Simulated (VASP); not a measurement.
A convergence study with VASP on AuZn (CsCl type): one setting is varied, all else stays as given below, so the limit is that of these other settings.

```
AuZn
1.0
    3.15000     0.00000     0.00000
    0.00000     3.15000     0.00000
    0.00000     0.00000     3.15000
Zn Au
1 1
Direct
  0.50000   0.50000   0.50000
  0.00000   0.00000   0.00000
```

All values below come from PBE GGA, VASP's PBE PAW potentials (set 64) (plane waves; VASP). The tightest run used: 550 eV cut-off, 17×17×17 Monkhorst-Pack mesh, first-order Methfessel-Paxton smearing of 0.10 eV, potentials Zn Au.

Problem. The settings run are 1×1×1 mesh; 2×2×2 mesh; 3×3×3 mesh; 4×4×4 mesh; 5×5×5 mesh; 6×6×6 mesh; 7×7×7 mesh; 8×8×8 mesh; 9×9×9 mesh; 10×10×10 mesh; 11×11×11 mesh; 12×12×12 mesh; 13×13×13 mesh; 14×14×14 mesh; 15×15×15 mesh; 16×16×16 mesh; 17×17×17 mesh. From which on does the stress (every component) stay within 0.2 GPa of the tightest run?

Solution. From 10×10×10 mesh on: it is off by 0.16 there and by no more than 0.2 in any finer run, while 9×9×9 mesh is off by 0.27.
```csv
setting,E (eV/atom),pressure (GPa),irreducible k-points,difference judged (GPa)
1×1×1 mesh,-2.2917,10.78,1,6.27
2×2×2 mesh,-1.4704,19.74,1,15.24
3×3×3 mesh,-2.2408,2.39,4,2.11
4×4×4 mesh,-2.2870,5.69,4,1.19
5×5×5 mesh,-2.3754,5.16,10,0.65
6×6×6 mesh,-2.3884,4.44,10,0.06
7×7×7 mesh,-2.3708,4.23,20,0.27
8×8×8 mesh,-2.3619,4.22,20,0.29
9×9×9 mesh,-2.3619,4.78,35,0.27
10×10×10 mesh,-2.3672,4.34,35,0.16
11×11×11 mesh,-2.3667,4.52,56,0.02
12×12×12 mesh,-2.3631,4.68,56,0.17
13×13×13 mesh,-2.3651,4.51,84,0.01
14×14×14 mesh,-2.3704,4.49,84,0.02
15×15×15 mesh,-2.3677,4.56,120,0.06
16×16×16 mesh,-2.3645,4.51,120,0.00
17×17×17 mesh,-2.3662,4.51,165,0.00
```

The compound is AuZn in the CsCl type structure. The cell was not relaxed at this level. The electron count is odd and the run is not spin-polarised, which forces a metal.
